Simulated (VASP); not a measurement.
**YSb in VASP 6.6.1, single-point calculation**

INCAR

```
LASPH = .TRUE.
NSW = 0
SIGMA = 0.02
PREC = Accurate
ISMEAR = -1
GGA = PE
ISIF = 2
LREAL = .FALSE.
LWAVE = .FALSE.
LCHARG = .FALSE.
EDIFF = 1E-7
NELM = 57
ENCUT = 250
NBANDS = 15
IBRION = -1
```

KPOINTS

```
KPOINTS created by Atomic Simulation Environment
0
Gamma
6 6 6
0 0 0
```

POSCAR

```
Y  Sb
 1.0000000000000000
     0.0929493591750000    3.4682596703750002    3.4682596703743300
     3.4682596703750002    0.0929493591750000    3.4682596703743300
     3.5612090295000001    3.5612090295000001   -0.0000000000513399
 Y   Sb
   1   1
Cartesian
  0.0000000000002964  0.0000000000002964  0.0411266550773751
  1.7806045147622043  1.7806045147622043  1.6930031800969549
```

The recommended PBE PAW datasets give the neutral cell 16 valence electrons.

Command

```
mpirun -np 1 vasp_std
```

OSZICAR

```
N       E                     dE             d eps       ncg     rms          rms(c)
DAV:   1     0.280595131927E+02    0.28060E+02   -0.47552E+03  1516   0.536E+02
DAV:   2    -0.109323166009E+02   -0.38992E+02   -0.36556E+02  1870   0.127E+02
DAV:   3    -0.129142531328E+02   -0.19819E+01   -0.19670E+01  2027   0.229E+01
DAV:   4    -0.129652334441E+02   -0.50980E-01   -0.50939E-01  1840   0.405E+00
DAV:   5    -0.129666787759E+02   -0.14453E-02   -0.14453E-02  2033   0.567E-01    0.217E+01
DAV:   6    -0.118845030378E+02    0.10822E+01   -0.15470E+00  1632   0.602E+00    0.164E+01
DAV:   7    -0.118482368032E+02    0.36266E-01   -0.92807E-01  1859   0.468E+00    0.473E+00
DAV:   8    -0.118288554429E+02    0.19381E-01   -0.28823E-01  1541   0.290E+00    0.725E-01
DAV:   9    -0.118220860653E+02    0.67694E-02   -0.18780E-02  1527   0.837E-01    0.242E-01
DAV:  10    -0.118220167649E+02    0.69300E-04   -0.35321E-03  1842   0.303E-01    0.237E-01
DAV:  11    -0.118221294190E+02   -0.11265E-03   -0.42884E-04  1583   0.139E-01    0.129E-01
DAV:  12    -0.118221189398E+02    0.10479E-04   -0.26562E-05  2240   0.314E-02    0.339E-02
DAV:  13    -0.118221240536E+02   -0.51137E-05   -0.44466E-05  1806   0.383E-02    0.135E-02
DAV:  14    -0.118221240775E+02   -0.23947E-07   -0.44376E-06  1836   0.115E-02    0.127E-02
DAV:  15    -0.118221234971E+02    0.58039E-06   -0.14346E-06  1835   0.686E-03    0.421E-03
DAV:  16    -0.118221235350E+02   -0.37842E-07   -0.18605E-07  1845   0.245E-03
   1 F= -.11822124E+02 E0= -.11822124E+02  d E =-.198295E-12
```

From OUTCAR

```
k-points           NKPTS =     46   k-points in BZ     NKDIM =     46   number of bands    NBANDS=     15

   NELECT =      16.0000    total number of electrons

   dimension x,y,z NGX =    28 NGY =   28 NGZ =   28
   dimension x,y,z NGXF=    56 NGYF=   56 NGZF=   56

  energy-cutoff  :      250.00
  volume of cell :       83.38
      direct lattice vectors                 reciprocal lattice vectors
     0.092949359  3.468259670  3.468259670    -0.148134528  0.148134528  0.144164523
     3.468259670  0.092949359  3.468259670     0.148134528 -0.148134528  0.144164523
     3.561209030  3.561209030 -0.000000000     0.140401756  0.140401756 -0.144164523

 k-points in reciprocal lattice and weights: KPOINTS created by Atomic Simulation Env
   0.00000000  0.00000000  0.00000000       0.005
   0.16666667 -0.00000000 -0.00000000       0.019
   0.33333333 -0.00000000  0.00000000       0.019
   0.50000000 -0.00000000 -0.00000000       0.009
   0.16666667  0.16666667  0.00000000       0.009
   0.33333333  0.16666667 -0.00000000       0.019
   0.50000000  0.16666667  0.00000000       0.019
  -0.33333333  0.16666667 -0.00000000       0.019
   ...

 E-fermi :   2.3306

 k-point     1 :       0.0000    0.0000    0.0000
  band No.  band energies     occupation
      1     -40.7040      2.00000
      2     -20.6677      2.00000
      3     -20.6656      2.00000
      4     -20.6630      2.00000
      5      -6.2088      2.00000
      6       1.0547      2.00000
      7       1.1701      2.00000
      8       1.3108      2.00000
      9       4.4237      0.00000
     10       4.4487      0.00000
     11       4.5031      0.00000
     12       7.6940      0.00000
     13       7.8254      0.00000
     14       7.9995      0.00000
     15       8.3941      0.00000

 k-point     2 :       0.1667   -0.0000   -0.0000
  band No.  band energies     occupation
      1     -40.7037      2.00000
      2     -20.6759      2.00000
      3     -20.6677      2.00000
      4     -20.6646      2.00000
      5      -6.0769      2.00000
      6       0.8156      2.00000
      7       1.1325      2.00000
      8       1.2729      2.00000
      9       4.3272      0.00000
     10       4.3539      0.00000
     11       5.2794      0.00000
     12       6.8084      0.00000
     13       7.5653      0.00000
     14       7.7325      0.00000
     15       8.4612      0.00000

 k-point     3 :       0.3333   -0.0000    0.0000
  band No.  band energies     occupation
      1     -40.7030      2.00000
      2     -20.6931      2.00000
      3     -20.6707      2.00000
      4     -20.6670      2.00000
      5      -5.7962      2.00000
      6       0.2599      2.00000
      7       1.2670      2.00000
      8       1.3400      2.00000
      9       4.3458      0.00000
     10       4.4799      0.00000
     11       5.1574      0.00000
     12       6.2535      0.00000
     13       6.5692      0.00000
     14       6.8930      0.00000
     15       8.8164      0.00000

 ...

  Total        0.0571950      0.0571950      0.0098730     -0.1721095      0.0000000      0.0000000
  in kB        1.0990458      1.0990458      0.1897182     -3.3072166      0.0000000      0.0000000
  external PRESSURE =       0.7959366 kB  Pullay stress =       0.0000000 kB

 POSITION                                       TOTAL-FORCE (eV/Angst)
 -----------------------------------------------------------------------------------
      3.56121      3.56121      0.04113         0.000000      0.000000      0.011541
      1.78060      1.78060      1.69300        -0.000000     -0.000000     -0.011541
 -----------------------------------------------------------------------------------
    total drift:                                0.000000      0.000000      0.000299

  FREE ENERGIE OF THE ION-ELECTRON SYSTEM (eV)
  ---------------------------------------------------
  free  energy   TOTEN  =       -11.8221235350 eV

  energy  without entropy=      -11.8221235350  energy(sigma->0) =      -11.82212353
```

It converged. Results: gap between bands v and c on the k mesh 1.27 eV; least direct gap on the k mesh 1.27 eV; pressure 0.1 GPa; largest force 0.01 eV/Å. Band v is the last that the valence electrons fill when counted band by band, and c is the next.

On sound settings PBE gives a gap of 1.28 eV on its mesh and a pressure of 0.2 GPa for the intended cell.

The run took about 14 s on one core of a shared host (Intel Xeon 6975P-C) and held 0.17 GiB at most.
